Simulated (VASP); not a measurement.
GaF:

```
CELL_PARAMETERS angstrom
0.00000 2.57696 2.57696
2.57696 0.00000 2.57696
2.57696 2.57696 0.00000
ATOMIC_POSITIONS crystal
Ga 0.25000 0.25000 0.25000
F 0.00000 0.00000 0.00000
```

The cell was built by a generator and needn't be a form met in nature.

| Property | Result |
| --- | --- |
| Program | VASP 6.6.1 |
| Task | relaxation of cell and atoms |
| Functional | RPBE |
| Dispersion | D3 |
| Potentials or basis | VASP PAW PBE potentials, release 64 (Ga_d, F) |
| Cutoff | 600 eV |
| k mesh | 9 × 9 × 9 |
| Occupations | fermi-dirac, width 0.05 eV |
| Spin | no spin polarisation |

At the start: pressure 16.7 GPa; volume 17.11 Å³/atom.

Task: How do energy, volume and symmetry change on relaxing?

Result: Over 6 steps the energy falls by 402.9 meV/atom and the volume is 25.03 Å³/atom (+46.3 %); space group F-43m (No. 216, to 0.05 Å).

The path:
```
step  energy change (eV)  largest force (eV/Å)  pressure (GPa)  volume (Å³)
   1              0.0000                0.0000           16.65        34.23
   2             -0.6308                0.0000            5.09        43.81
   3             -0.7971                0.0000           -1.50        51.81
   4             -0.8053                0.0000            0.49        49.66
   5             -0.8058                0.0000           -0.08        50.17
   6             -0.8059                0.0000            0.02        50.07
```

Final structure:
```yaml
crystal:
  lattice:
    - [0.00000, 2.92534, 2.92534]
    - [2.92534, 0.00000, 2.92534]
    - [2.92534, 2.92534, 0.00000]
  atoms:
    - { symbol: Ga, position: [0.25000, 0.25000, 0.25000] }
    - { symbol: F, position: [0.00000, 0.00000, 0.00000] }
```

Caveat: the volume moved by over 15 % at a fixed basis, so the end points are rough; the PAW data sets were made with another functional, which shifts forces and pressure a little.

The RPBE+D3 cell relaxation behind this (2 atoms in its input) took 1.7 min of wall time on one MPI rank of AMD EPYC 7R13 (Zen 3). Command: `mpirun -np 1 vasp_std > vasp.out`. The host was shared, so the time is rough.
